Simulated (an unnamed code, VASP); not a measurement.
# VRu34 in two plane-wave programs

Aim: how closely do two programs agree when they are given the same cell, functional and k mesh? The structure shown is the end of the VASP relaxation below.

Main program and level: unnamed code; plane waves, with VASP 6.6.1 beside it; single point at PBEsol.

### 1. Set-up

The cell holds 35 atoms: 1 V and 34 Ru. Its edges and angles: a = 8.058 Å, b = 8.058 Å, c = 8.466 Å, α = 90.0°, β = 90.0°, γ = 120.0°. It derives from Ru. Nearest the centre at fractional (0.000, 0.000, 0.000): V1 at 0.03 Å, Ru19 at 2.61 Å, Ru23 at 2.61 Å, Ru20 at 2.62 Å, Ru24 at 2.62 Å, Ru35 at 2.63 Å, Ru13 at 2.65 Å, Ru17 at 2.65 Å.

### 2. VASP: relaxation, PBEsol

This run makes the geometry at which the two programs are then compared.

Lines of VASP's logs that name or quote its potential files are left out.

INCAR

```
SYSTEM = VRu34
PREC = Normal
ENCUT = 300
EDIFF = 1E-05
NELM = 120
ISMEAR = 1
SIGMA = 0.2
LREAL = Auto
ALGO = Fast
GGA = PS
NBANDS = 168
ISPIN = 2
MAGMOM = 0.6 0 0 0 0 0 0 0 0 0 0 0 0 0 0 0 0 0 0.6 0.6 0 0 0 0 0 0 0 0 0 0 0 0 0 0 0.6
LASPH = .TRUE.
LMAXMIX = 4
LORBIT = 11
LWAVE = .FALSE.
LCHARG = .TRUE.
KPAR = 4
NCORE = 2
IBRION = 2
NSW = 50
ISIF = 2
EDIFFG = -0.03
POTIM = 0.4
MAXMIX = 40
ISYM = 2
```

POSCAR

```
VRu34
1.0
    8.0578742847      0.0000000000      0.0000000000
   -4.0289371425      6.9783238311      0.0000000000
    0.0000000000      0.0000000000      8.4663850394
V Ru
1 34
Direct
    0.0000000000      0.0000000000      0.0000000000
    0.0000000000      0.0000000000      0.5000000000
    0.0000000000      0.3333333300      0.0000000000
    0.0000000000      0.3333333300      0.5000000000
    0.0000000000      0.6666666700      0.0000000000
    0.0000000000      0.6666666700      0.5000000000
    0.3333333300      0.0000000000      0.0000000000
    0.3333333300      0.0000000000      0.5000000000
    0.3333333300      0.3333333300      0.0000000000
    0.3333333300      0.3333333300      0.5000000000
    0.3333333300      0.6666666700      0.0000000000
    0.3333333300      0.6666666700      0.5000000000
    0.6666666700      0.0000000000      0.0000000000
    0.6666666700      0.0000000000      0.5000000000
    0.6666666700      0.3333333300      0.0000000000
    0.6666666700      0.3333333300      0.5000000000
    0.6666666700      0.6666666700      0.0000000000
    0.6666666700      0.6666666700      0.5000000000
    0.1111111100      0.2222222200      0.2500000000
    0.1111111100      0.2222222200      0.7500000000
    0.1111111100      0.5555555600      0.2500000000
    0.1111111100      0.5555555600      0.7500000000
    0.1111111100      0.8888888900      0.2500000000
    0.1111111100      0.8888888900      0.7500000000
    0.4444444400      0.2222222200      0.2500000000
    0.4444444400      0.2222222200      0.7500000000
    0.4444444400      0.5555555600      0.2500000000
    0.4444444400      0.5555555600      0.7500000000
    0.4444444400      0.8888888900      0.2500000000
    0.4444444400      0.8888888900      0.7500000000
    0.7777777800      0.2222222200      0.2500000000
    0.7777777800      0.2222222200      0.7500000000
    0.7777777800      0.5555555600      0.2500000000
    0.7777777800      0.5555555600      0.7500000000
    0.7777777800      0.8888888900      0.2500000000
```

KPOINTS

```
Automatic mesh
0
Gamma
5 5 4
0 0 0
```

The projector-augmented-wave data sets are V and Ru (PBE family, release 64).

Launch:

```
mpirun -np 8 vasp_std
```

Numbers of over 12 decimals in the logs are rounded to 6 here.

The program printed:

```text
[banner, memory and clock lines left out]
running    8 mpi-ranks, on    1 nodes
[...]
|                                                                             |
|               ----> ADVICE to this user running VASP <----                  |
|                                                                             |
|     You enforced a specific xc type in the INCAR file but a different       |
|     [... a line on the potential file left out ...]
|     I HOPE YOU KNOW WHAT YOU ARE DOING!                                     |
|                                                                             |

 LDA part: xc-table for (Slater+PW92), standard interpolation
 POSCAR, INCAR and KPOINTS ok, starting setup
[...]
entering main loop
       N       E                     dE             d eps       ncg     rms          rms(c)
DAV:   1     0.130616958600E+04    0.13062E+04   -0.88540E+04 35056   0.103E+03
DAV:   2    -0.223745394944E+03   -0.15299E+04   -0.14486E+04 34296   0.278E+02
[...]
RMM:  21    -0.354194405298E+03    0.17938E-04   -0.36967E-04 42581   0.326E-02    0.281E-02
RMM:  22    -0.354194404843E+03    0.45449E-06   -0.90590E-05 31526   0.259E-02
   1 F= -.35419440E+03 E0= -.35420109E+03  d E =-.354194E+03  mag=     0.0018
[... from here on, the cycles between the ionic steps are left out ...]
   2 F= -.35424690E+03 E0= -.35425349E+03  d E =-.524985E-01  mag=    -0.0000
   3 F= -.35424971E+03 E0= -.35425620E+03  d E =-.553021E-01  mag=    -0.0002
   4 F= -.35425485E+03 E0= -.35426148E+03  d E =-.514154E-02  mag=    -0.0004
   5 F= -.35425547E+03 E0= -.35426215E+03  d E =-.575967E-02  mag=    -0.0001
   6 F= -.35425710E+03 E0= -.35426388E+03  d E =-.163668E-02  mag=    -0.0001
   7 F= -.35425717E+03 E0= -.35426397E+03  d E =-.170814E-02  mag=    -0.0000
   8 F= -.35425749E+03 E0= -.35426428E+03  d E =-.318259E-03  mag=    -0.0001
   9 F= -.35425749E+03 E0= -.35426428E+03  d E =-.319387E-03  mag=    -0.0001
  10 F= -.35425750E+03 E0= -.35426428E+03  d E =-.320857E-03  mag=    -0.0001
  11 F= -.35425750E+03 E0= -.35426428E+03  d E =-.321952E-03  mag=    -0.0000
  12 F= -.35425758E+03 E0= -.35426438E+03  d E =-.860496E-04  mag=     0.0001
  13 F= -.35425761E+03 E0= -.35426440E+03  d E =-.109852E-03  mag=    -0.0001
[...]
reached required accuracy - stopping structural energy minimisation
```

Parts of OUTCAR (step 2):

```text
  Total      -13.8378123    -13.2121871     -7.4159729     -0.5406898     -0.0307694     -0.0538533
  in kB      -46.5702312    -44.4647317    -24.9579607     -1.8196553     -0.1035524     -0.1812398
  external PRESSURE =     -38.6643079 kB  Pullay stress =       0.0000000 kB

 POSITION                                       TOTAL-FORCE (eV/Angst)
 -----------------------------------------------------------------------------------
      4.02577      6.97649      8.44094         0.004605      0.002519     -0.003307
      4.01196      6.96864      4.23175         0.007260      0.003902      0.001566
      6.70855      2.32066      0.00626        -0.001657     -0.008089      0.006635
      6.70906      2.31943      4.23343        -0.004027     -0.005588      0.013556
      5.36403      4.64944      0.00626        -0.007826      0.002535      0.006571
      5.36322      4.65050      4.23343        -0.007229     -0.000335      0.013708
      2.67949      0.00640      0.00185         0.001750     -0.000307     -0.007024
      2.68880      0.00870      4.23234         0.005822     -0.002444     -0.000870
      1.34528      2.31730      0.00185         0.000656      0.001698     -0.007086
      1.35193      2.32421      4.23234         0.000849      0.006441     -0.000843
      0.00321      4.65406      0.00816         0.001256      0.000571      0.002971
      0.00178      4.65324      4.22769        -0.007500     -0.004395      0.004803
      1.38056      6.96717      8.46037        -0.004318      0.000169      0.006353
      1.36158      6.96435      4.24595         0.001225      0.000090     -0.004376
[...]
-----------------------------------------------------------------------------------
    total drift:                                0.163412      0.094427     -0.158081

  FREE ENERGIE OF THE ION-ELECTRON SYSTEM (eV)
  ---------------------------------------------------
  free  energy   TOTEN  =      -354.2576065858 eV

  energy  without entropy=     -354.2779898004  energy(sigma->0) =     -354.26440099

 reached required accuracy - stopping structural energy minimisation

 magnetization (x)
# of ion       s       p       d       tot
------------------------------------------
    1       -0.000  -0.000  -0.000  -0.000
    2        0.000   0.000   0.000   0.000
    3       -0.000  -0.000  -0.000  -0.000
    4        0.000   0.000  -0.000   0.000
    5       -0.000  -0.000  -0.000  -0.000
    6       -0.000  -0.000  -0.000  -0.000
    7       -0.000  -0.000  -0.000  -0.000
    8        0.000   0.000   0.000   0.000
    9       -0.000   0.000  -0.000  -0.000
   10        0.000   0.000   0.000   0.000
   11       -0.000   0.000  -0.000  -0.000
   12        0.000  -0.000   0.000   0.000
   13       -0.000  -0.000  -0.000  -0.000
[...]
--------------------------------------------------
tot         -0.000  -0.000  -0.000  -0.000

[... 1 further part left out ...]
```

The moments of the start collapse, so the state is non-magnetic; other starts or orders were not tried. The PAW data sets were made with PBE, which is usual practice but a small mismatch for other functionals. The data set V keeps the semicore shell frozen, which is cheaper and a little less accurate.

(Part 1 of 2 ends here.)

[Lines on the potential files, build, host, timing and source positions are cut from VASP's logs without a mark.]

[Logs are printed without paths, hosts, clocks, repeated set-up lines and the standing remarks that a program may print on its own settings, such as how far it seeks lower states.]

[Hosts, paths, dates, database ids (printed as entryN), source tags and the programs' standing remarks are cut or masked in the printed files.]
